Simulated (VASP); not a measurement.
Given:

```
CELL_PARAMETERS angstrom
      4.65066     0.00000     0.00000
      0.00000     2.93389     0.00000
      0.00000     0.00000    25.08139
ATOMIC_POSITIONS crystal
  Ti 0.25000 0.50000 0.36493
  Ti 0.75000 0.00000 0.33116
  Ti 0.25000 0.00000 0.46623
  Ti 0.75000 0.50000 0.43246
  Ti 0.25000 0.50000 0.56754
  Ti 0.75000 0.00000 0.53377
  Ti 0.25000 0.00000 0.66884
  Ti 0.75000 0.50000 0.63507
```

All values below come from PBE GGA, VASP's PBE PAW potentials (set 64) (plane waves; VASP). Numerical set-up: PREC = Normal, EDIFF = 1E-5, 400 eV cut-off, 6×9×1 Γ-centred mesh, first-order Methfessel-Paxton smearing of 0.10 eV, potentials Ti_sv.

Task: The ions are relaxed. Predict the relaxed structure.

Result: 
```
CELL_PARAMETERS angstrom
      4.65066     0.00000     0.00000
      0.00000     2.93389     0.00000
      0.00000     0.00000    25.08139
ATOMIC_POSITIONS crystal
  Ti 0.25000 0.50000 0.36701
  Ti 0.75000 0.00000 0.33413
  Ti 0.25000 0.00000 0.46711
  Ti 0.75000 0.50000 0.43111
  Ti 0.25000 0.50000 0.56889
  Ti 0.75000 0.00000 0.53289
  Ti 0.25000 0.00000 0.66587
  Ti 0.75000 0.50000 0.63299
```

Task: How much energy does the relaxation gain?

Result: The energy (σ→0) changes by -4.7 meV/atom, in 6 ionic steps.

The cell is a thin slab with vacuum, built from Ti (hcp): (100) face.
